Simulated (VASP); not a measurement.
An input for Quantum ESPRESSO's pw.x (written as the equivalent of a VASP run, and not itself run):

```
&CONTROL
  calculation = 'scf'
  pseudo_dir = './pseudo'
  outdir = './out'
  tprnfor = .true.
  tstress = .true.
/
&SYSTEM
  ibrav = 0
  nat = 3
  ntyp = 2
  ecutwfc = 84
  occupations = 'smearing'
  smearing = 'gaussian'
  degauss = 0.003675
  input_dft = 'pbesol'
/
&ELECTRONS
  conv_thr = 7.3e-09
  electron_maxstep = 100
/
ATOMIC_SPECIES
  Mg 24.305 Mg.upf
  Ge 72.630 Ge.upf
CELL_PARAMETERS angstrom
     0.0000000    3.1778673    3.1778673
     3.1778673    0.0000000    3.1778673
     3.1778673    3.1778673    0.0000000
ATOMIC_POSITIONS crystal
  Mg   0.2500000  0.2500000  0.2500000
  Mg   0.7381996  0.7618004  0.7381996
  Ge   0.0000000  0.0000000  0.0000000
K_POINTS automatic
  6 6 6 0 0 0
```

Problem. Translate this input to VASP (INCAR, KPOINTS, POSCAR, choice of POTCAR).

Solution. This is not unique; one that fits is 
File POSCAR:
```
Mg2Ge
6.3557350
  0.0000000000   0.4999999678   0.4999999678
  0.4999999678   0.0000000000   0.4999999678
  0.4999999678   0.4999999678   0.0000000000
Mg Ge
2 1
Cart
  0.2499999839   0.2499999839   0.2499999839
  0.7499999517   0.7381995856   0.7499999517
  0.0000000000   0.0000000000   0.0000000000
```

**KPOINTS**
```
Automatic mesh
0
Gamma
6 6 6
```

INCAR:
```
SYSTEM = Mg2Ge
PREC = Accurate; ENCUT = 480; LREAL = .FALSE.
LASPH = .TRUE.
EDIFF = 1E-7; NELM = 100; ALGO = Normal
LMAXMIX = 4
ISMEAR = 0; SIGMA = 0.05
GGA = PS
ISIF = 2
LWAVE = .FALSE.; LCHARG = .FALSE.
```

POTCAR, in this order: Mg Ge_d (PBE.64 set). Program: vasp_std.

What does not carry over: the potentials are each code's own (VASP's PAW set, PseudoDojo norm-conserving files in pw.x), so ENCUT and ecutwfc are chosen apart and not converted; conv_thr bounds pw.x's estimated SCF error, while EDIFF bounds the energy change between steps.

The compound is Mg2Ge in the antifluorite structure. This cell was strained or had an atom moved on purpose.
